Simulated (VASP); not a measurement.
OSZICAR of a VASP run on GaN (space group P6_3mc):

**OSZICAR**
```
       N       E                     dE             d eps       ncg     rms          rms(c)
DAV:   1     0.362122838423E+03    0.36212E+03   -0.14211E+04  6684   0.268E+03
DAV:   2     0.394314528235E+02   -0.32269E+03   -0.30983E+03  6608   0.633E+02
DAV:   3    -0.235478544066E+02   -0.62979E+02   -0.61407E+02  7092   0.203E+02
DAV:   4    -0.281679061937E+02   -0.46201E+01   -0.45882E+01  7940   0.576E+01
DAV:   5    -0.282851894108E+02   -0.11728E+00   -0.11703E+00  7704   0.940E+00    0.112E+01
DAV:   6    -0.239468843211E+02    0.43383E+01   -0.14345E+01 11456   0.600E+01    0.311E+00
DAV:   7    -0.241170549948E+02   -0.17017E+00   -0.23980E+00  6760   0.114E+01    0.289E+00
DAV:   8    -0.241096058683E+02    0.74491E-02   -0.25130E-01  8588   0.954E+00    0.747E-01
DAV:   9    -0.240929470604E+02    0.16659E-01   -0.81975E-02  9608   0.550E+00    0.284E-01
DAV:  10    -0.240936837219E+02   -0.73666E-03   -0.84994E-03  7228   0.799E-01    0.105E-01
DAV:  11    -0.240937820365E+02   -0.98315E-04   -0.29741E-04 10552   0.218E-01    0.298E-02
DAV:  12    -0.240938173305E+02   -0.35294E-04   -0.11945E-04  9528   0.138E-01    0.200E-02
DAV:  13    -0.240938190462E+02   -0.17158E-05   -0.38357E-05  7572   0.905E-02    0.115E-02
DAV:  14    -0.240938187730E+02    0.27323E-06   -0.38267E-06  6488   0.178E-02
   1 F= -.24093819E+02 E0= -.24093819E+02  d E =-.377962E-29  mag=    -0.0000    -0.0000    -0.0000
```

### Question
Which electronic solver shows in the log?

### Answer
It is blocked Davidson (ALGO = Normal, or the opening steps of other solvers). The INCAR had ALGO = Normal.

### Question
How was spin treated?

### Answer
With non-collinear spinors: mag has three components.

### Question
Can the final energy be trusted as converged?

### Answer
The run converged. It stopped with EDIFF = 1E-6, NELM = 100 (PBE GGA with spin-orbit coupling, plane waves, VASP's PBE PAW potentials (set 64)).

The structure comes from a computed database's GaN entry; how it stands against other phases isn't given here. The cell was scaled to a volume well below equilibrium and not relaxed, so the energy is that of compressed GaN. The run is one of a series of settings (GGA_COMPAT = .FALSE., LNONCOLLINEAR = .TRUE., LSORBIT = .TRUE., MAGMOM = 0.0 0.0 0.0 0.0 0.0 0.0 0.0 0.0 0.0 0.0 0.0 0.0, program vasp_ncl against the base run), some of them coarse on purpose.
